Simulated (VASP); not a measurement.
Method: PBEsol GGA, VASP's PBE PAW potentials (set 64) (plane waves; VASP 6.6.1).

Gaps are without spin-orbit coupling.

```
Quantity                                               Result
---------------------------------------------  --------------
volume per atom                                17.54 Å^3/atom
band gap (over mesh and band path)                    2.81 eV
smallest direct gap (over mesh and band path)         3.36 eV
```

Which relaxed crystal gives these values?
A. ZrS2, P-3m1 (164)
B. BN, P6_3mc (186)
C. Li2Se, Fm-3m (225)
D. Be2C, Fm-3m (225)

C, Li2Se, Fm-3m (225)
